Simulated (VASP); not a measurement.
Computed with LDA (Ceperley-Alder, Perdew-Zunger), VASP's LDA PAW potentials (set 64) (plane waves; VASP).

Input for VASP

**INCAR**
```
NELM=100   ! most electronic steps
IBRION=2   ! conjugate gradients
ENCUT=400   ! plane-wave cut-off (eV)
PREC=Accurate
LWAVE=.FALSE.
EDIFF=1E-6
EDIFFG=-0.01   ! ionic stop
ISIF=3   ! ions, shape and volume
LCHARG=.FALSE.
ALGO=Normal
LREAL=.FALSE.   ! projection in real space or not
SYSTEM=Pd
ISMEAR=1
LMAXMIX=4
SIGMA=0.1   ! width (eV)
NSW=60   ! most ionic steps
LASPH=.TRUE.
```

POSCAR:
```
Pd
1.0
 -1.5722800000   1.5722800000   1.5722800000
  1.5722800000  -1.5722800000   1.5722800000
  1.5722800000   1.5722800000  -1.5722800000
Pd
1
direct
  0.0000000000   0.0000000000   0.0000000000
```

File KPOINTS:
```
kpoints
0
gamma
  15 15 15
```

POTCAR, in this order: Pd (LDA.64 set). Program: vasp_std.

The resulting files:

File OUTCAR:
```
 ion  position               nearest neighbor table
   1  0.000  0.000  0.000-
  LATTYP: Found a body centered cubic cell.
 ALAT       =     3.1445600000
 Subroutine PRICEL returns:
 Original cell was already a primitive cell.
 Subroutine GETGRP returns: Found 48 space group operations
The static configuration has the point symmetry O_h .
The dynamic configuration has the point symmetry O_h .
 Subroutine INISYM returns: Found 48 space group operations
 Subroutine IBZKPT returns following result:
 Found    120 irreducible k-points:

 Following reciprocal coordinates:
            Coordinates               Weight
  0.000000  0.000000  0.000000      1.000000
  0.066667  0.000000  0.000000     12.000000
  0.133333  0.000000  0.000000     12.000000
  0.200000  0.000000  0.000000     12.000000
  0.266667  0.000000  0.000000     12.000000
  0.333333  0.000000  0.000000     12.000000
  0.400000  0.000000  0.000000     12.000000
  0.466667  0.000000  0.000000     12.000000
  0.066667  0.066667  0.000000     24.000000
  0.133333  0.066667 -0.000000     48.000000
  0.200000  0.066667  0.000000     48.000000
  0.266667  0.066667 -0.000000     48.000000
  0.333333  0.066667 -0.000000     48.000000
  0.400000  0.066667  0.000000     48.000000
  0.466667  0.066667 -0.000000     24.000000
  0.133333  0.133333  0.000000     24.000000
  0.200000  0.133333  0.000000     48.000000
  0.266667  0.133333  0.000000     48.000000
  0.333333  0.133333 -0.000000     48.000000
  0.400000  0.133333  0.000000     48.000000
  0.200000  0.200000  0.000000     24.000000
  0.266667  0.200000  0.000000     48.000000
  0.333333  0.200000  0.000000     48.000000
  0.400000  0.200000  0.000000     24.000000
  0.266667  0.266667  0.000000     24.000000
  0.333333  0.266667  0.000000     48.000000
  0.333333  0.333333  0.000000      8.000000
  0.066667  0.066667  0.066667      8.000000
  0.133333  0.066667  0.066667     24.000000
  0.200000  0.066667  0.066667     24.000000
  0.266667  0.066667  0.066667     24.000000
  0.333333  0.066667  0.066667     24.000000
  0.400000  0.066667  0.066667     24.000000
 -0.066667  0.066667  0.066667      6.000000
  0.133333  0.133333  0.066667     24.000000
  0.200000  0.133333  0.066667     48.000000
  0.266667  0.133333  0.066667     48.000000
  0.333333  0.133333  0.066667     48.000000
  0.400000  0.133333  0.066667     24.000000
 -0.133333  0.133333  0.066667     24.000000
   k-points           NKPTS =    120   k-points in BZ     NKDIM =    120   number of bands    NBANDS=      9
   number of dos      NEDOS =    301   number of ions     NIONS =      1
   total plane-waves  NPLWV =   5832
   dimension x,y,z NGX =    18 NGY =   18 NGZ =   18
   dimension x,y,z NGXF=    36 NGYF=   36 NGZF=   36
   ions per type =               1
   PREC   = accura    normal or accurate (medium, high low for compatibility)
   ISTART =      0    job   : 0-new  1-cont  2-samecut
   ICHARG =      2    charge: 1-file 2-atom 10-const
   ISPIN  =      1    spin polarized calculation?
   LNONCOLLINEAR =      F non collinear calculations
   LSORBIT =      F    spin-orbit coupling
   INIWAV =      1    electr: 0-lowe 1-rand  2-diag
   ENCUT  =  400.0 eV  29.40 Ry    5.42 a.u.   4.44  4.44  4.44*2*pi/ulx,y,z
   NELM   =    100;   NELMIN=  2; NELMDL= -5     # of ELM steps
   EDIFF  = 0.1E-05   stopping-criterion for ELM
   LREAL  =      F    real-space projection
   NLSPLINE    = F    spline interpolate recip. space projectors
   LMAXMIX     =    4 max onsite mixed and CHGCAR
   VOSKOWN=      0    Vosko Wilk Nusair interpolation
...
```

File OSZICAR:
```
       N       E                     dE             d eps       ncg     rms          rms(c)
DAV:   1     0.291829095224E+02    0.29183E+02   -0.43854E+03  2192   0.814E+02
DAV:   2    -0.640699005246E+01   -0.35590E+02   -0.34589E+02  2275   0.169E+02
DAV:   3    -0.668803550644E+01   -0.28105E+00   -0.28060E+00  2480   0.177E+01
DAV:   4    -0.668948288272E+01   -0.14474E-02   -0.14473E-02  2366   0.119E+00
DAV:   5    -0.668950338238E+01   -0.20500E-04   -0.20499E-04  2530   0.127E-01    0.693E+00
DAV:   6    -0.639034092789E+01    0.29916E+00   -0.15252E+00  2217   0.112E+01    0.326E+00
DAV:   7    -0.637902660112E+01    0.11314E-01   -0.53560E-03  2318   0.679E-01    0.178E+00
DAV:   8    -0.637434176957E+01    0.46848E-02   -0.14437E-03  2275   0.402E-01    0.514E-02
DAV:   9    -0.637434353681E+01   -0.17672E-05   -0.42469E-05  3068   0.635E-02    0.226E-02
DAV:  10    -0.637434470646E+01   -0.11697E-05   -0.47916E-06  2293   0.250E-02    0.266E-03
DAV:  11    -0.637434469323E+01    0.13232E-07   -0.26384E-08  1142   0.203E-03
   1 F= -.63743447E+01 E0= -.63742731E+01  d E =-.637434E+01
       N       E                     dE             d eps       ncg     rms          rms(c)
DAV:   1    -0.119953874811E+02   -0.56210E+01   -0.11952E+02  2179   0.122E+02    0.250E+01
DAV:   2    -0.641062181831E+01    0.55848E+01   -0.19217E+01  2182   0.453E+01    0.346E+00
DAV:   3    -0.620850152475E+01    0.20212E+00   -0.96646E-01  2543   0.855E+00    0.207E+00
DAV:   4    -0.620957138546E+01   -0.10699E-02   -0.32228E-02  2441   0.167E+00    0.882E-01
DAV:   5    -0.621405499695E+01   -0.44836E-02   -0.16486E-02  2540   0.777E-01    0.113E-01
DAV:   6    -0.621420975212E+01   -0.15476E-03   -0.14808E-04  2541   0.111E-01    0.233E-02
DAV:   7    -0.621420598974E+01    0.37624E-05   -0.22754E-06  2397   0.179E-02    0.661E-03
DAV:   8    -0.621420644927E+01   -0.45953E-06   -0.15355E-07  1499   0.283E-03
   2 F= -.62142064E+01 E0= -.62140542E+01  d E =0.160138E+00
       N       E                     dE             d eps       ncg     rms          rms(c)
DAV:   1    -0.883414340118E+01   -0.26199E+01   -0.49910E+01  2178   0.829E+01    0.104E+01
DAV:   2    -0.646355033664E+01    0.23706E+01   -0.11711E+01  2178   0.307E+01    0.523E+00
DAV:   3    -0.644528673018E+01    0.18264E-01   -0.69210E-02  2400   0.211E+00    0.311E+00
DAV:   4    -0.644384194377E+01    0.14448E-02   -0.22526E-02  2310   0.128E+00    0.422E-01
DAV:   5    -0.644443990427E+01   -0.59796E-03   -0.82548E-04  3138   0.153E-01    0.673E-02
DAV:   6    -0.644447402395E+01   -0.34120E-04   -0.12829E-05  2282   0.294E-02    0.499E-03
DAV:   7    -0.644447346031E+01    0.56364E-06   -0.32822E-06  1810   0.174E-02
   3 F= -.64444735E+01 E0= -.64444527E+01  d E =-.701288E-01
       N       E                     dE             d eps       ncg     rms          rms(c)
DAV:   1    -0.644552705818E+01   -0.10530E-02   -0.19361E-02  2176   0.159E+00    0.208E-01
DAV:   2    -0.644460544984E+01    0.92161E-03   -0.44508E-03  2174   0.621E-01    0.522E-02
DAV:   3    -0.644459606948E+01    0.93804E-05   -0.41708E-05  2492   0.509E-02    0.309E-02
DAV:   4    -0.644459613445E+01   -0.64971E-07   -0.10618E-05  2310   0.260E-02    0.203E-03
DAV:   5    -0.644459616909E+01   -0.34641E-07   -0.91899E-08  1173   0.313E-03
   4 F= -.64445962E+01 E0= -.64445749E+01  d E =-.702515E-01
       N       E                     dE             d eps       ncg     rms          rms(c)
DAV:   1    -0.644496591491E+01   -0.36978E-03   -0.77464E-03  2176   0.100E+00    0.132E-01
DAV:   2    -0.644459669682E+01    0.36922E-03   -0.17786E-03  2174   0.393E-01    0.333E-02
DAV:   3    -0.644459287933E+01    0.38175E-05   -0.16755E-05  2491   0.323E-02    0.196E-02
DAV:   4    -0.644459287752E+01    0.18133E-08   -0.41894E-06  2302   0.162E-02
   5 F= -.64445929E+01 E0= -.64445711E+01  d E =-.702482E-01
       N       E                     dE             d eps       ncg     rms          rms(c)
DAV:   1    -0.644515377249E+01   -0.56089E-03   -0.11611E-02  2177   0.123E+00    0.162E-01
DAV:   2    -0.644459349484E+01    0.56028E-03   -0.27461E-03  2175   0.488E-01    0.420E-02
DAV:   3    -0.644458853642E+01    0.49584E-05   -0.18665E-05  2467   0.339E-02    0.250E-02
DAV:   4    -0.644458832555E+01    0.21087E-06   -0.61460E-06  2301   0.190E-02
   6 F= -.64445883E+01 E0= -.64445672E+01  d E =0.455197E-05
       N       E                     dE             d eps       ncg     rms          rms(c)
DAV:   1    -0.644477549257E+01   -0.18696E-03   -0.35744E-03  2179   0.682E-01    0.896E-02
DAV:   2    -0.644460454227E+01    0.17095E-03   -0.82266E-04  2177   0.267E-01    0.228E-02
DAV:   3    -0.644460259690E+01    0.19454E-05   -0.75376E-06  2295   0.217E-02    0.135E-02
DAV:   4    -0.644460247965E+01    0.11725E-06   -0.18975E-06  2275   0.110E-02
   7 F= -.64446025E+01 E0= -.64445810E+01  d E =-.960213E-05
```

**OUTCAR**
```
------------------------ aborting loop because EDIFF is reached ----------------------------------------
  FORCE on cell =-STRESS in cart. coord.  units (eV):
  Direction    XX          YY          ZZ          XY          YZ          ZX
  --------------------------------------------------------------------------------------
  Total       -0.0015263     -0.0015263     -0.0015263     -0.0000000     -0.0000000     -0.0000000
  in kB       -0.1717551     -0.1717551     -0.1717551     -0.0000000     -0.0000000     -0.0000000
  external PRESSURE =      -0.1717551 kB  Pullay stress =       0.0000000 kB
  volume of cell :       14.24
      direct lattice vectors                 reciprocal lattice vectors
    -1.526842807  1.526842807  1.526842807     0.000000000  0.327473135  0.327473135
     1.526842807 -1.526842807  1.526842807     0.327473135  0.000000000  0.327473135
     1.526842807  1.526842807 -1.526842807     0.327473135  0.327473135  0.000000000
 POSITION                                       TOTAL-FORCE (eV/Angst)
 -----------------------------------------------------------------------------------
      0.00000     -0.00000      0.00000        -0.000000     -0.000000     -0.000000
 -----------------------------------------------------------------------------------
    total drift:                                0.000000     -0.000000      0.000000
  FREE ENERGIE OF THE ION-ELECTRON SYSTEM (eV)
  ---------------------------------------------------
  free  energy   TOTEN  =        -6.4446024796 eV

  energy  without entropy=       -6.4445381110  energy(sigma->0) =       -6.44458102

 reached required accuracy - stopping structural energy minimisation
```
(Selected blocks of OUTCAR.)

### CONTCAR
```
Pd
   1.00000000000000
    -1.5268428067286086    1.5268428067286086    1.5268428067286086
     1.5268428067286086   -1.5268428067286086    1.5268428067286086
     1.5268428067286086    1.5268428067286086   -1.5268428067286086
  Pd
     1
Direct
     0.0000000000000000    0.0000000000000000    0.0000000000000000
```

Energy and stress use the plane-wave basis of the starting cell.

The structure comes from a computed database's Pd entry (Im-3m); how it stands against other phases isn't given here. This run relaxes it. Symmetry was kept, so distortions that lower it aren't found.
